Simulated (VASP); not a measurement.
# TePd (Pm-3m) in VASP: single point with PBE

Aim: the single point of TePd with PBE.

Everything below comes from runs of VASP 6.6.1. Logs are shortened: lines on timing, memory, paths and dates and some standing lists are left out, and cuts for length are marked.

## Step 1: The cell of the first run

Symmetry: Pm-3m, No. 221, cubic system. Conventional cell: a = 3.631 Å, b = 3.631 Å, c = 3.631 Å, α = 90.00°, β = 90.00°, γ = 90.00°. Within 4.1 Å of Pd (site symmetry m-3m) lie 8 Te at 3.14 Å and 6 Pd at 3.63 Å. Within 4.1 Å of Te (site symmetry m-3m) lie 8 Pd at 3.14 Å and 6 Te at 3.63 Å.

## Step 2: Single point, PBE

Contents of INCAR:

```
PREC = Accurate
ENCUT = 500
EDIFF = 1E-6
ISMEAR = -1
SIGMA = 0.05
LREAL = F
LASPH = T
NELM = 120
ALGO = Normal
ISIF = 2
LWAVE = F
LCHARG = T
GGA = PE
LELF = T
LVHAR = T
NBANDS = 15
GGA_COMPAT = F
```

Contents of KPOINTS:

```
Automatic mesh
0
Gamma
  7 7 7
```

Contents of POSCAR:

```
TePd
1.0
    3.6310931200      0.0000000000      0.0000000000
    0.0000000000      3.6310931200      0.0000000000
    0.0000000000      0.0000000000      3.6310931200
Pd Te
1 1
Direct
    0.0000000000      0.0000000000      0.0000000000
    0.5000000000      0.5000000000      0.5000000000
```

Potentials or basis: VASP PAW PBE potentials, release 64 (Pd, Te).

The run is started by

```console
cat potpaw_PBE.64/Pd/POTCAR potpaw_PBE.64/Te/POTCAR > POTCAR
mpirun -np 1 vasp_std > vasp.out
```

OUTCAR:

```text
PREC = Accurate
   ENCUT = 500
   EDIFF = 1E-6
   ISMEAR = -1
   LREAL = F
   LASPH = T
   NELM = 120
   ISIF = 2
   GGA = PE

 ion  position               nearest neighbor table
   1  0.000  0.000  0.000-   2 3.14   2 3.14   2 3.14   2 3.14   2 3.14   2 3.14   2 3.14   2 3.14

   2  0.500  0.500  0.500-   1 3.14   1 3.14   1 3.14   1 3.14   1 3.14   1 3.14   1 3.14   1 3.14

  LATTYP: Found a simple cubic cell.
 ALAT       =     3.6310931200

  Lattice vectors:

 A1 = (   3.6310931200,   0.0000000000,   0.0000000000)
 A2 = (   0.0000000000,   3.6310931200,   0.0000000000)
 A3 = (   0.0000000000,   0.0000000000,   3.6310931200)

Analysis of symmetry for initial positions (statically):
=====================================================================
 Subroutine PRICEL returns:
 Original cell was already a primitive cell.

 Routine SETGRP: Setting up the symmetry group for a
 simple cubic supercell.

 Subroutine GETGRP returns: Found 48 space group operations
 (whereof 48 operations were pure point group operations)
 out of a pool of 48 trial point group operations.

The static configuration has the point symmetry O_h .

Analysis of symmetry for dynamics (positions and initial velocities):
=====================================================================
 Subroutine PRICEL returns:
 Original cell was already a primitive cell.

 Routine SETGRP: Setting up the symmetry group for a
 simple cubic supercell.

 Subroutine GETGRP returns: Found 48 space group operations
 (whereof 48 operations were pure point group operations)
 out of a pool of 48 trial point group operations.

The dynamic configuration has the point symmetry O_h .

 Subroutine INISYM returns: Found 48 space group operations
 (whereof 48 operations are pure point group operations),
 and found     1 'primitive' translations

----------------------------------------------------------------------------------------

                                     Primitive cell

  volume of cell :      47.8754

  direct lattice vectors                    reciprocal lattice vectors
     3.631093120  0.000000000  0.000000000     0.275399161  0.000000000  0.000000000
     0.000000000  3.631093120  0.000000000     0.000000000  0.275399161  0.000000000
     0.000000000  0.000000000  3.631093120     0.000000000  0.000000000  0.275399161

  length of vectors
[... 85 lines left out ...]
   POTIM  = 0.5000    time-step for ionic-motion
   TEBEG  =    0.0;   TEEND  =   0.0 temperature during run
   PSTRESS=    0.0 pullay stress
   NELECT =      16.0000    total number of electrons
   NUPDOWN=      -1.0000    fix difference up-down
   EMIN   =  10.00;   EMAX   =-10.00  energy-range for DOS
   EFERMI =   0.00;   METHOD = LEGACY
   ISMEAR =    -1;   SIGMA  =   0.05  broadening in eV -4-tet -1-fermi 0-gaus
   EFERMI_NEDOS =   21; number of points for ismear=-14 and -15
   IALGO  =     38    algorithm
   IMIX   =      4    mixing-type and parameters
     AMIX     =   0.40;   BMIX     =  1.00
     AMIX_MAG =   1.60;   BMIX_MAG =  1.00
  volume/ion in A,a.u.               =      23.94       161.54
  Fermi-wavevector in a.u.,A,eV,Ry     =   1.136085  2.146889 17.560887  1.290689
  Thomas-Fermi vector in A             =   2.272790
   LORBIT       =      0    0 simple, 1 ext, 2 COOP (PROOUT), +10 PAW based schemes
   GGA     = PE    functional components
   LHFCALC =     F    Hartree Fock is set to
   AEXX    =    0.0000 exact exchange contribution
   IVDW    =     0    specifies the selected vdW correction
   LEPSILON=     F    determine dielectric tensor
   LRPA    =     F    only Hartree local field effects (RPA)
 non-spin polarized calculation
  energy-cutoff  :      500.00
  volume of cell :       47.88
 maximum number of plane-waves:      1235
 NGX is ok and might be reduce to    28
   NGX = 13   NGY = 13   NGZ = 13

 number of electron      16.0000007 magnetization

 Free energy of the ion-electron system (eV)
  ---------------------------------------------------
  ext. energy  EPLUGINS =         0.00000000
  ---------------------------------------------------
  free energy    TOTEN  =        -8.31340143 eV

  energy without entropy =       -8.30129158  energy(sigma->0) =       -8.30734650

 E-fermi :   7.6051     XC(G=0): -10.6671

 val. band max:        7.5918665761   @ k =   0.1429   0.1429   0.0000
 cond. band min:       7.6252466505   @ k =   0.4286   0.4286   0.4286
 fundamental gap:      0.0333800744
 Fermi energy:         7.6051224130

 k-point     1 :       0.0000    0.0000    0.0000
  band No.  band energies     occupation
      1      -5.2550      2.00000
      2       4.6106      2.00000
      3       4.6106      2.00000
      4       5.5741      2.00000
      5       5.5741      2.00000
      6       5.5741      2.00000
      7       6.7408      2.00000
      8       6.7408      2.00000
      9       6.7408      2.00000
     10       8.8817      0.00000
     11      13.8093      0.00000
     12      13.8093      0.00000
     13      19.8574      0.00000
     14      19.8574      0.00000
[... 329 lines left out ...]
      2       2.7481      2.00000
      3       2.7481      2.00000
      4       2.9957      2.00000
      5       5.9334      2.00000
      6       5.9334      2.00000
      7       6.8935      2.00000
      8       7.6252      0.80143
      9       7.6252      0.80143
     10       9.8318      0.00000
     11      10.2100      0.00000
     12      10.2100      0.00000
     13      12.6358      0.00000
     14      22.9986      0.00000
     15      22.9986      0.00000

------------------------ aborting loop because EDIFF is reached ----------------------------------------

  FORCE on cell =-STRESS in cart. coord.  units (eV):
  Direction    XX          YY          ZZ          XY          YZ          ZX
  --------------------------------------------------------------------------------------
  -------------------------------------------------------------------------------------
  Total       -3.1565282     -3.1565282     -3.1565282      0.0000000      0.0000000      0.0000000
  in kB     -105.6350616   -105.6350616   -105.6350616      0.0000000      0.0000000      0.0000000
  external PRESSURE =    -105.6350616 kB  Pullay stress =       0.0000000 kB

 VOLUME and BASIS-vectors are now :
 -----------------------------------------------------------------------------
  energy-cutoff  :      500.00
  volume of cell :       47.88
      direct lattice vectors                 reciprocal lattice vectors
     3.631093120  0.000000000  0.000000000     0.275399161  0.000000000  0.000000000
     0.000000000  3.631093120  0.000000000     0.000000000  0.275399161  0.000000000
     0.000000000  0.000000000  3.631093120     0.000000000  0.000000000  0.275399161

 POSITION                                       TOTAL-FORCE (eV/Angst)
 -----------------------------------------------------------------------------------
      0.00000      0.00000      0.00000         0.000000      0.000000      0.000000
      1.81555      1.81555      1.81555         0.000000      0.000000      0.000000
 -----------------------------------------------------------------------------------
    total drift:                               -0.000000      0.000000     -0.000000

  FREE ENERGIE OF THE ION-ELECTRON SYSTEM (eV)
  ---------------------------------------------------
  free  energy   TOTEN  =        -8.3134014317 eV

  energy  without entropy=       -8.3012915761  energy(sigma->0) =       -8.30734650
```

stdout:

```text
POSCAR found type information on POSCAR PdTe
 POSCAR found :  2 types and       2 ions
 scaLAPACK will be used
 LDA part: xc-table for (Slater+PW92), standard interpolation
 POSCAR, INCAR and KPOINTS ok, starting setup
 FFT: planning ... GRIDC
 FFT: planning ... GRID_SOFT
 FFT: planning ... GRID
 WAVECAR not read
 entering main loop
```

It took 22 s on 1 thread of Intel Xeon 8259CL, shared host; peak memory 0.16 GiB.

What came out:

```yaml
Free_energy: -8.3134 eV
Pressure: -10.6 GPa
Band_gap_on_the_k_mesh: zero (band 8 reaches 8.97 eV, above the bottom of band 9 at 6.74 eV)
```

Caveat: spin-orbit coupling is left out, which moves the levels of the heavy elements.
